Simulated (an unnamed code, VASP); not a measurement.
# PbAuS3: VASP beside the unnamed code, part 2 of 2

Wanted: the spread between two codes on one cell, functional and k mesh. The cell is generated by rule, not measured, and may not be a known phase. The cell is taken from a series of runs on this material, whose earlier steps may have relaxed, scaled, displaced or heated it; both programs get it as it stands.

VASP 6.6.1 and the unnamed code.

So far: Set-up; the unnamed code: relaxation of cell and atoms, PBE.

## 3. VASP: relaxation of cell and atoms, PBE

Level of this step: VASP Kohn-Sham DFT of a periodic cell, PBE, VASP PAW PBE potentials, recommended; plane waves and PAW (Pb_d, Au, S); invented cell (VASP).

The same cell, functional, mesh and smearing now go to VASP, with its own data sets.

Lines of VASP's logs that name or quote its potential files are left out.

INCAR reads:

```
ALGO = Normal ; EDIFF = 1E-6
EDIFFG = -0.01 ; ENCUT = 600
GGA = PE ; IBRION = 2
ISIF = 3 ; ISMEAR = -1
LASPH = True ; LCHARG = False
LREAL = False ; LWAVE = False
NELM = 60 ; NSW = 100
PREC = Accurate ; SIGMA = 0.02
```

POSCAR reads:

```
PbAuS3
1.0
    5.1876000000      0.0000000000      0.0000000000
    0.0000000000      5.1876000000      0.0000000000
    0.0000000000      0.0000000000      5.1876000000
Pb Au S
1 1 3
Direct
    0.0000000000      0.0000000000      0.0000000000
    0.5000000000      0.5000000000      0.5000000000
    0.5000000000      0.5000000000      0.0000000000
    0.5000000000      0.0000000000      0.5000000000
    0.0000000000      0.5000000000      0.5000000000
```

KPOINTS reads:

```
k-points
0
Gamma
  4 4 4
```

PAW data sets: Pb_d, Au and S (PBE family, release 64).

Launch:

```
> mpirun -np 1 vasp_std > vasp.out
```

Numbers of over 12 decimals in the logs are rounded to 6 here.

Output:

```text
[banner, memory and clock lines left out]
POSCAR found type information on POSCAR PbAuS
 POSCAR found :  3 types and       5 ions
 LDA part: xc-table for (Slater+PW92), standard interpolation
 POSCAR, INCAR and KPOINTS ok, starting setup
 FFT: planning ... GRIDC
 FFT: planning ... GRID_SOFT
 FFT: planning ... GRID
 WAVECAR not read
 entering main loop
N       E                     dE             d eps       ncg     rms          rms(c)
DAV:   1     0.382610419116E+03    0.38261E+03   -0.20730E+04   500   0.176E+03
DAV:   2     0.229619841266E+02   -0.35965E+03   -0.35399E+03   543   0.396E+02
DAV:   3    -0.184923518014E+02   -0.41454E+02   -0.39831E+02   702   0.128E+02
DAV:   4    -0.204559650169E+02   -0.19636E+01   -0.19411E+01   562   0.284E+01
DAV:   5    -0.205424367580E+02   -0.86472E-01   -0.86363E-01   737   0.647E+00    0.129E+01
DAV:   6    -0.181745480931E+02    0.23679E+01   -0.47251E+01   518   0.383E+01    0.180E+01
DAV:   7    -0.174597340712E+02    0.71481E+00   -0.44878E+00   539   0.143E+01    0.661E+00
DAV:   8    -0.173528575913E+02    0.10688E+00   -0.99011E-01   588   0.568E+00    0.194E+00
DAV:   9    -0.173421104225E+02    0.10747E-01   -0.10751E-01   642   0.204E+00    0.602E-01
DAV:  10    -0.173423592123E+02   -0.24879E-03   -0.56975E-03   548   0.619E-01    0.351E-01
DAV:  11    -0.173426765879E+02   -0.31738E-03   -0.80267E-04   622   0.238E-01    0.744E-02
DAV:  12    -0.173427241179E+02   -0.47530E-04   -0.13679E-04   556   0.767E-02    0.193E-02
DAV:  13    -0.173427253153E+02   -0.11974E-05   -0.12314E-05   663   0.279E-02    0.113E-02
DAV:  14    -0.173427252207E+02    0.94546E-07   -0.96035E-07   376   0.641E-03
   1 F= -.17342725E+02 E0= -.17340474E+02  d E =-.173427E+02
       N       E                     dE             d eps       ncg     rms          rms(c)
DAV:   1    -0.379096529799E+02   -0.20567E+02   -0.44273E+02   567   0.196E+02    0.321E+01
DAV:   2    -0.205509185566E+02    0.17359E+02   -0.12069E+02   501   0.106E+02    0.162E+01
DAV:   3    -0.183076169906E+02    0.22433E+01   -0.10319E+01   545   0.342E+01    0.364E+00
DAV:   4    -0.181033208367E+02    0.20430E+00   -0.21602E+00   555   0.120E+01    0.373E+00
DAV:   5    -0.181001176903E+02    0.32031E-02   -0.14569E-01   600   0.331E+00    0.239E+00
DAV:   6    -0.181059881805E+02   -0.58705E-02   -0.61190E-02   566   0.201E+00    0.358E-01
DAV:   7    -0.181058955604E+02    0.92620E-04   -0.48535E-03   567   0.469E-01    0.177E-01
DAV:   8    -0.181059005210E+02   -0.49606E-05   -0.36058E-04   638   0.145E-01    0.451E-02
DAV:   9    -0.181058921735E+02    0.83474E-05   -0.37470E-05   578   0.500E-02    0.111E-02
DAV:  10    -0.181058907733E+02    0.14002E-05   -0.39957E-06   472   0.120E-02    0.450E-03
DAV:  11    -0.181058909646E+02   -0.19134E-06   -0.41715E-07   254   0.621E-03
   2 F= -.18105891E+02 E0= -.18103649E+02  d E =-.763166E+00
       N       E                     dE             d eps       ncg     rms          rms(c)
DAV:   1    -0.184363652147E+02   -0.33047E+00   -0.84598E+00   562   0.330E+01    0.361E+00
DAV:   2    -0.181637462478E+02    0.27262E+00   -0.80443E-01   503   0.101E+01    0.205E+00
DAV:   3    -0.181340567953E+02    0.29689E-01   -0.83893E-02   610   0.264E+00    0.104E+00
DAV:   4    -0.181290626356E+02    0.49942E-02   -0.22309E-02   636   0.135E+00    0.380E-01
DAV:   5    -0.181289804796E+02    0.82156E-04   -0.15856E-03   583   0.385E-01    0.213E-01
DAV:   6    -0.181289384016E+02    0.42078E-04   -0.37635E-04   524   0.160E-01    0.296E-02
DAV:   7    -0.181289368571E+02    0.15445E-05   -0.53769E-05   584   0.455E-02    0.150E-02
DAV:   8    -0.181289365211E+02    0.33608E-06   -0.31326E-06   443   0.177E-02
   3 F= -.18128937E+02 E0= -.18126703E+02  d E =-.786211E+00
[... lines that VASP prints between these steps are left out, but for these:]
 reached required accuracy - stopping structural energy minimisation
```

Hardware: 1 MPI rank of an x86-64 processor (model not recorded), shared host.

Parts of OUTCAR (step 3):

```text
 ion  position               nearest neighbor table
   1  0.000  0.000  0.000-
   2  0.500  0.500  0.500-   3 2.59   4 2.59   5 2.59   3 2.59   4 2.59   5 2.59
   3  0.500  0.500  0.000-   2 2.59   2 2.59
   4  0.500  0.000  0.500-   2 2.59   2 2.59
   5  0.000  0.500  0.500-   2 2.59   2 2.59

----------------------------------------------------------------------------------------

  volume of cell :     139.6045

  direct lattice vectors                    reciprocal lattice vectors
     5.187600000  0.000000000  0.000000000     0.192767368  0.000000000  0.000000000
     0.000000000  5.187600000  0.000000000     0.000000000  0.192767368  0.000000000
     0.000000000  0.000000000  5.187600000     0.000000000  0.000000000  0.192767368

 Following reciprocal coordinates:
            Coordinates               Weight
  0.000000  0.000000  0.000000      1.000000
  0.250000  0.000000  0.000000      6.000000
  0.500000  0.000000  0.000000      3.000000
  0.250000  0.250000  0.000000     12.000000
  0.500000  0.250000  0.000000     12.000000
  0.500000  0.500000  0.000000      3.000000
  0.250000  0.250000  0.250000      8.000000
  0.500000  0.250000  0.250000     12.000000
  0.500000  0.500000  0.250000      6.000000
  0.500000  0.500000  0.500000      1.000000
   k-points           NKPTS =     10   k-points in BZ     NKDIM =     10   number of bands    NBANDS=     25
   number of dos      NEDOS =    301   number of ions     NIONS =      5
   total plane-waves  NPLWV =  74088
   dimension x,y,z NGX =    42 NGY =   42 NGZ =   42
   dimension x,y,z NGXF=    84 NGYF=   84 NGZF=   84
   ions per type =               1   1   3
   NGX,Y,Z   is equivalent  to a cutoff of  13.46, 13.46, 13.46 a.u.
   NGXF,Y,Z  is equivalent  to a cutoff of  26.92, 26.92, 26.92 a.u.
 SYSTEM =  unknown system
[...]
23       4.1730      2.00000
     24       7.6647      0.00000
     25       8.3350      0.00000

 k-point     3 :       0.5000    0.0000    0.0000
  band No.  band energies     occupation
      1     -11.8797      2.00000
      2     -11.8747      2.00000
      3     -11.8747      2.00000
      4     -11.8733      2.00000
      5     -11.8707      2.00000
      6      -8.0292      2.00000
      7      -7.0538      2.00000
      8      -6.9368      2.00000
      9      -2.5080      2.00000
     10      -2.0026      2.00000
     11      -0.2895      2.00000
     12      -0.2895      2.00000
     13       0.1247      2.00000
     14       1.3156      2.00000
     15       1.3218      2.00000
     16       1.3218      2.00000
     17       3.5859      2.00000
     18       3.6052      2.00000
     19       3.8932      2.00000
     20       3.9034      2.00000
     21       3.9034      2.00000
     22       4.3099      2.00000
     23       4.3099      2.00000
     24       6.4629      0.00000
     25       8.1144      0.00000

 k-point     4 :       0.2500    0.2500    0.0000
  band No.  band energies     occupation
      1     -11.8789      2.00000
      2     -11.8762      2.00000
      3     -11.8748      2.00000
      4     -11.8727      2.00000
      5     -11.8727      2.00000
      6      -8.1010      2.00000
      7      -6.9408      2.00000
      8      -6.9377      2.00000
      9      -2.6369      2.00000
     10      -1.0706      2.00000
     11      -0.7712      2.00000
     12      -0.1798      2.00000
     13      -0.1386      2.00000
     14      -0.0661      2.00000
     15       1.3461      2.00000
     16       2.2125      2.00000
     17       2.6349      2.00000
     18       3.5227      2.00000
     19       3.9223      2.00000
     20       4.0986      2.00000
     21       4.1912      2.00000
     22       4.3398      2.00000
     23       5.6036      0.00000
     24       7.1424      0.00000
     25       7.9032      0.00000

 k-point     5 :       0.5000    0.2500    0.0000
  band No.  band energies     occupation
      1     -11.8801      2.00000
      2     -11.8770      2.00000
      3     -11.8746      2.00000
      4     -11.8726      2.00000
      5     -11.8704      2.00000
      6      -7.7849      2.00000
      7      -6.9890      2.00000
      8      -6.9184      2.00000
      9      -2.7308      2.00000
     10      -2.0053      2.00000
     11      -0.9445      2.00000
     12      -0.2610      2.00000
     13      -0.2588      2.00000
     14      -0.0790      2.00000
     15       1.5836      2.00000
     16       2.1874      2.00000
     17       2.9644      2.00000
     18       3.1966      2.00000
     19       4.0125      2.00000
     20       4.0915      2.00000
     21       4.3298      2.00000
     22       4.6893      1.99899
     23       6.0371      0.00000
     24       7.3625      0.00000
     25       7.5667      0.00000

------------------------ aborting loop because EDIFF is reached ----------------------------------------

  FORCE on cell =-STRESS in cart. coord.  units (eV):
  Direction    XX          YY          ZZ          XY          YZ          ZX
  --------------------------------------------------------------------------------------
  augment   137.20330   137.20330   137.20330     0.00000     0.00000     0.00000
  -------------------------------------------------------------------------------------
  Total        0.0085027      0.0085027      0.0085027      0.0000000      0.0000000     -0.0000000
  in kB        0.1183927      0.1183927      0.1183927      0.0000000      0.0000000     -0.0000000
  external PRESSURE =       0.1183927 kB  Pullay stress =       0.0000000 kB

 VOLUME and BASIS-vectors are now :
 -----------------------------------------------------------------------------
  energy-cutoff  :      600.00
  volume of cell :      115.06
      direct lattice vectors                 reciprocal lattice vectors
     4.863851649 -0.000000000  0.000000000     0.205598376 -0.000000000  0.000000000
     0.000000000  4.863851649 -0.000000000     0.000000000  0.205598376 -0.000000000
    -0.000000000  0.000000000  4.863851649    -0.000000000  0.000000000  0.205598376

 POSITION                                       TOTAL-FORCE (eV/Angst)
 -----------------------------------------------------------------------------------
      0.00000      0.00000      0.00000         0.000000     -0.000000      0.000000
      2.43193      2.43193      2.43193        -0.000000      0.000000      0.000000
      2.43193      2.43193     -0.00000         0.000000      0.000000      0.000000
      2.43193      0.00000      2.43193         0.000000     -0.000000      0.000000
      0.00000      2.43193      2.43193        -0.000000     -0.000000     -0.000000
 -----------------------------------------------------------------------------------
    total drift:                                0.000000     -0.000000     -0.000000

  FREE ENERGIE OF THE ION-ELECTRON SYSTEM (eV)
  ---------------------------------------------------
  free  energy   TOTEN  =       -18.1289365211 eV

  energy  without entropy=      -18.1244688539  energy(sigma->0) =      -18.12670269

 reached required accuracy - stopping structural energy minimisation

[... 5 further parts left out ...]
```

CONTCAR:

```
PbAuS3
   1.00000000000000
     4.8638516490202557   -0.0000000000000000    0.0000000000000000
     0.0000000000000000    4.8638516490202557   -0.0000000000000000
    -0.0000000000000000    0.0000000000000000    4.8638516490202557
  Pb              Au              S
     1     1     3
Direct
     0.0000000000000000    0.0000000000000000    0.0000000000000000
     0.5000000000000000    0.5000000000000000    0.5000000000000000
     0.5000000000000000    0.5000000000000000    0.0000000000000000
     0.5000000000000000    0.0000000000000000    0.5000000000000000
     0.0000000000000000    0.5000000000000000    0.5000000000000000
```

## 4. Differences

Known differences besides the potentials themselves: the data sets hold 51 valence electrons in the unnamed code (on its default PAW (the set named soft_2) files) and 43 in VASP; the cutoff is 420 eV in the unnamed code and 600 eV in VASP; the unnamed code adds a Pulay correction to the stress that steers its cell, VASP none. Total energies have different zeros and are not compared.

Both answers:

```tsv
quantity	unnamed code	VASP	difference
volume (Å³)	115.37	115.06	+0.27 %
edge a after relaxation, in the typed setting (Å)	4.868	4.864	+0.09 %
```

## 5. Summary of results

```yaml
difference_in_volume_relaxation_of_cell_and_atoms_pbe: 0.27 %
```

**Reading.** The difference in volume is 0.27 % (relaxation of cell and atoms, PBE), within the 1.2 % picked in this series as the mark of a large difference, as far as the stopping tolerances let one tell. The data sets hold unlike numbers of valence electrons (51 in the unnamed code and 43 in VASP), so part of the differences may come from the potentials. Such differences can come from data sets, numerical settings and the points named under the comparisons, not from the functional's error against experiment.

[Lines on the potential files, build, host, timing and source positions are cut from VASP's logs without a mark.]

[Logs are printed without paths, hosts, clocks, repeated set-up lines and the standing remarks that a program may print on its own settings, such as how far it seeks lower states.]

[Hosts, paths, dates, database ids (printed as entryN), source tags and the programs' standing remarks are cut or masked in the printed files.]

[VASP runs that did not converge can be left out without a line of their own.]
